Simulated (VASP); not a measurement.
# YSi with r2SCAN + rVV10: from relaxation to properties, part 4 of 7

How well does r2SCAN + rVV10 reproduce what experiment finds for YSi? The cell is relaxed first, and properties follow on it. The start is a computed cell from the Materials Project.

VASP 6.6.1, plane waves and PAW; the level of theory is named at each step.

So far. Step 4 (Bands along the symmetry lines (r2SCAN + rVV10)): Of the bands kept, 2 cross the Fermi level on this path.

## 5. Total and projected DOS (r2SCAN + rVV10)

Level of this step: r2SCAN with rVV10; plane waves and PAW (Y_sv, Si) (VASP).

Here the states are counted by energy and projected on the atoms. The mesh is finer than in the run before.

Input file INCAR:

```
SYSTEM = YSi
PREC = Accurate
ENCUT = 400
EDIFF = 1E-06
NELM = 100
ISMEAR = -5
SIGMA = 0.05
LREAL = .FALSE.
ALGO = Normal
METAGGA = R2SCAN
LUSE_VDW = .TRUE.
IVDW_NL = 2
BPARAM = 11.95
CPARAM = 0.0093
LASPH = .TRUE.
NBANDS = 29
LORBIT = 11
LWAVE = .FALSE.
LCHARG = .FALSE.
KPAR = 4
NEDOS = 2001
```

Input file POSCAR:

```
YSi
1.0
    2.1300801255     -5.2616154200      0.0000000000
    2.1300801255      5.2616154200      0.0000000000
    0.0000000000      0.0000000000      3.8524515209
Y Si
2 2
Direct
    0.1402724738      0.8597275262      0.2500000000
    0.8597275262      0.1402724738      0.7500000000
    0.4244722322      0.5755277678      0.2500000000
    0.5755277678      0.4244722322      0.7500000000
```

Input file KPOINTS:

```
Automatic mesh
0
Gamma
8 8 9
0 0 0
```

PAW data sets: Y_sv and Si (PBE family, release 64).

Run with:

```sh
> mpirun -np 4 vasp_std
```

Output:

```text
[... set-up lines as in an earlier step ...]
 entering main loop
       N       E                     dE             d eps       ncg     rms          rms(c)
Total rVV10 correction in eV:      0.5324331    32.7904247
Total rVV10 correction in eV:      0.5324331    32.7904247
Total rVV10 correction in eV:      0.5324331    32.7904247
Total rVV10 correction in eV:      0.5324331    32.7904247
DAV:   1     0.706513948980E+02    0.70651E+02   -0.11986E+04  6106   0.822E+02
DAV:   2    -0.581246454361E+02   -0.12878E+03   -0.12264E+03  7262   0.216E+02
DAV:   3    -0.691270824471E+02   -0.11002E+02   -0.10723E+02 11370   0.385E+01
DAV:   4    -0.694790321144E+02   -0.35195E+00   -0.35061E+00  7823   0.723E+00
DAV:   5    -0.694850775914E+02   -0.60455E-02   -0.60328E-02  8025   0.889E-01    0.419E+01
Total rVV10 correction in eV:      0.5210761    32.7904246
Total rVV10 correction in eV:      0.5210761    32.7904246
Total rVV10 correction in eV:      0.5210761    32.7904246
Total rVV10 correction in eV:      0.5210761    32.7904246
DAV:   6    -0.613649659218E+02    0.81201E+01   -0.41128E+00  9327   0.923E+00    0.271E+01
Total rVV10 correction in eV:      0.5168340    32.7904246
Total rVV10 correction in eV:      0.5168340    32.7904246
Total rVV10 correction in eV:      0.5168340    32.7904246
Total rVV10 correction in eV:      0.5168340    32.7904246
DAV:   7    -0.613477946585E+02    0.17171E-01   -0.17254E+00  7367   0.666E+00    0.634E+00
Total rVV10 correction in eV:      0.5167205    32.7904246
Total rVV10 correction in eV:      0.5167205    32.7904246
Total rVV10 correction in eV:      0.5167205    32.7904246
Total rVV10 correction in eV:      0.5167205    32.7904246
DAV:   8    -0.612665486293E+02    0.81246E-01   -0.24333E-01  6829   0.232E+00    0.213E+00
Total rVV10 correction in eV:      0.5174422    32.7904246
Total rVV10 correction in eV:      0.5174422    32.7904246
Total rVV10 correction in eV:      0.5174422    32.7904246
Total rVV10 correction in eV:      0.5174422    32.7904246
DAV:   9    -0.612489698057E+02    0.17579E-01   -0.67898E-02  7498   0.123E+00    0.826E-01
Total rVV10 correction in eV:      0.5175179    32.7904246
Total rVV10 correction in eV:      0.5175179    32.7904246
Total rVV10 correction in eV:      0.5175179    32.7904246
Total rVV10 correction in eV:      0.5175179    32.7904246
DAV:  10    -0.612488429220E+02    0.12688E-03   -0.60957E-03  7335   0.343E-01    0.231E-01
Total rVV10 correction in eV:      0.5175021    32.7904246
Total rVV10 correction in eV:      0.5175021    32.7904246
Total rVV10 correction in eV:      0.5175021    32.7904246
Total rVV10 correction in eV:      0.5175021    32.7904246
DAV:  11    -0.612489060193E+02   -0.63097E-04   -0.24671E-04  7700   0.911E-02    0.153E-01
Total rVV10 correction in eV:      0.5174938    32.7904246
Total rVV10 correction in eV:      0.5174938    32.7904246
Total rVV10 correction in eV:      0.5174938    32.7904246
Total rVV10 correction in eV:      0.5174938    32.7904246
DAV:  12    -0.612489093388E+02   -0.33194E-05   -0.77477E-06  7764   0.140E-02    0.392E-02
Total rVV10 correction in eV:      0.5175074    32.7904246
Total rVV10 correction in eV:      0.5175074    32.7904246
Total rVV10 correction in eV:      0.5175074    32.7904246
Total rVV10 correction in eV:      0.5175074    32.7904246
DAV:  13    -0.612489119352E+02   -0.25964E-05   -0.46317E-06  7080   0.133E-02    0.100E-02
Total rVV10 correction in eV:      0.5175139    32.7904246
Total rVV10 correction in eV:      0.5175139    32.7904246
Total rVV10 correction in eV:      0.5175139    32.7904246
Total rVV10 correction in eV:      0.5175139    32.7904246
DAV:  14    -0.612489116301E+02    0.30509E-06   -0.19151E-07  4315   0.252E-03
Total rVV10 correction in eV:      0.5175194    32.7904246
Total rVV10 correction in eV:      0.5175194    32.7904246
Total rVV10 correction in eV:      0.5175194    32.7904246
Total rVV10 correction in eV:      0.5175194    32.7904246
Total rVV10 correction in eV:      0.5175189    32.7904246
Total rVV10 correction in eV:      0.5175189    32.7904246
Total rVV10 correction in eV:      0.5175189    32.7904246
Total rVV10 correction in eV:      0.5175189    32.7904246
   1 F= -.61248912E+02 E0= -.61248912E+02  d E =0.000000E+00
 -----------------------------------------------------------------------------
|                                                                             |
|           W    W    AA    RRRRR   N    N  II  N    N   GGGG   !!!           |
|           W    W   A  A   R    R  NN   N  II  NN   N  G    G  !!!           |
|           W    W  A    A  R    R  N N  N  II  N N  N  G       !!!           |
|           W WW W  AAAAAA  RRRRR   N  N N  II  N  N N  G  GGG   !            |
|           WW  WW  A    A  R   R   N   NN  II  N   NN  G    G                |
|           W    W  A    A  R    R  N    N  II  N    N   GGGG   !!!           |
|                                                                             |
|     Tetrahedron method does not include variations of the Fermi             |
|     occupations, so forces and stress will be inaccurate. We suggest        |
|     using a different smearing scheme ISMEAR = 1 or 2 for metals in         |
|     relaxations.                                                            |
|                                                                             |
 -----------------------------------------------------------------------------
```

It took 6.5 min on 4 MPI ranks of AMD EPYC 7R43, shared host; peak memory 1.8 GiB; 26 min of CPU time.

OUTCAR, selected parts (step 5):

```text
   k-points           NKPTS =    105   k-points in BZ     NKDIM =    105   number of bands    NBANDS=     29

   NELECT =      30.0000    total number of electrons

 E-fermi :   5.6572

 k-point     1 :       0.0000    0.0000    0.0000
  band No.  band energies     occupation
    ...
     10      -0.7124      2.00000
     11       2.6285      2.00000
     12       3.0713      2.00000
     13       3.7159      2.00000
     14       4.2943      2.00000
     15       5.9207      0.00000
     16       6.4244      0.00000
     17       7.5698      0.00000
     18       8.3733      0.00000
     19       8.4807      0.00000
    ...

  Total        0.1369721      0.1801051     -0.4160616      0.0000000      0.0000000      0.0000000
  in kB        2.5413266      3.3415986     -7.7194431      0.0000000      0.0000000      0.0000000
  external PRESSURE =      -0.6121726 kB  Pullay stress =       0.0000000 kB

 POSITION                                       TOTAL-FORCE (eV/Angst)
 -----------------------------------------------------------------------------------
      2.13008      3.78550      0.96311         0.000000     -0.037144      0.000000
      2.13008     -3.78550      2.88934         0.000000      0.037144      0.000000
      2.13008      0.79480      0.96311         0.000000      0.025272      0.000000
      2.13008     -0.79480      2.88934         0.000000     -0.025272      0.000000
 -----------------------------------------------------------------------------------
    total drift:                                0.000000     -0.000000     -0.000000

  FREE ENERGIE OF THE ION-ELECTRON SYSTEM (eV)
  ---------------------------------------------------
  free  energy   TOTEN  =       -61.2489116301 eV

  energy  without entropy=      -61.2489116301  energy(sigma->0) =      -61.24891163

[... 7 parts as in an earlier step ...]

[... 9 further parts left out ...]
```

With tetrahedra the forces and stress of a metal are not exact derivatives of the energy.

This step gave:

| Quantity | Value |
| --- | --- |
| irreducible k-points | 105 |
| free energy (TOTEN) | -61.2489 eV |
| Fermi energy | 5.657 eV |
| pressure | -0.06122 GPa |
| DOS at the Fermi level | 1.880 states/eV/cell |

The density of states has structure finer than the step of the table below, so its rows give means over 1 eV, whole bins alone (the curve runs from -12.0 to 3.54 eV). Peaks (eV: height): total -3.4: 2.59, -2.2: 5.16, -0.6: 2.54, 3.1: 4.25; Y d -2.2: 0.839, 0.3: 0.987, 0.9: 1.06, 3.1: 2.00; Si p -4.1: 0.429, -3.4: 0.575, -2.2: 1.12; Y p -3.4: 0.227, -2.3: 0.580, -0.6: 0.247, 3.0: 0.222; Y s -6.6: 0.0479, -4.1: 0.167, -3.7: 0.110, 3.1: 0.150.

States under -12.0 eV and over 3.5 eV are left out. The density of states by energy, zero at the Fermi level; means over each step; values in states/eV/cell:

```tsv
energy (eV)	total	Y d	Si p	Y p	Y s	Si s
-11	0.266	0.00216	0.00418	0.00837	0.0107	0.0973
-10	1.07	0.0222	0.0263	0.0549	0.0200	0.400
-9	0.662	0.0230	0.0271	0.0305	0.00878	0.239
-8	0.425	0.0227	0.0220	0.0178	0.00308	0.151
-7	0.814	0.0430	0.0362	0.0387	0.0197	0.273
-6	0.761	0.0481	0.0363	0.0395	0.0222	0.238
-5	0.266	0.0147	0.0473	0.0127	0.0274	0.00731
-4	1.72	0.132	0.344	0.120	0.121	0.0365
-3	2.42	0.293	0.537	0.210	0.0740	0.0338
-2	2.94	0.535	0.591	0.325	0.0237	0.0167
-1	1.55	0.508	0.123	0.123	0.0187	0.00723
0	2.11	0.844	0.120	0.133	0.0181	0.00813
1	1.60	0.684	0.0937	0.0677	0.0201	0.0301
2	2.43	1.10	0.143	0.109	0.0394	0.0475
3	3.58	1.68	0.164	0.180	0.115	0.119
```

The finer mesh and the other smearing move the Fermi level by +0.03 eV from the 6×6×6 run, a small shift, which tests the Fermi level alone. Of the states within 0.3 eV of the Fermi level, the largest shares in the PAW spheres are Y d 40 %, Y p 6 % and Si p 6 %. The rest lies in smaller channels or between the spheres.

(Part 4 of 7 ends here.)

[Lines on the potential files, build, host, timing and source positions are cut from VASP's logs without a mark.]

[Logs are printed without paths, hosts, clocks, repeated set-up lines and the standing remarks that a program may print on its own settings, such as how far it seeks lower states.]

[Hosts, paths, dates, database ids (printed as entryN), source tags and the programs' standing remarks are cut or masked in the printed files.]

[A measured line is paired with the nearest computed mode of its activity, which favours agreement.]

[In band tables of VASP the shares of atoms and orbitals are scaled to a sum of 1 inside the atoms' spheres.]
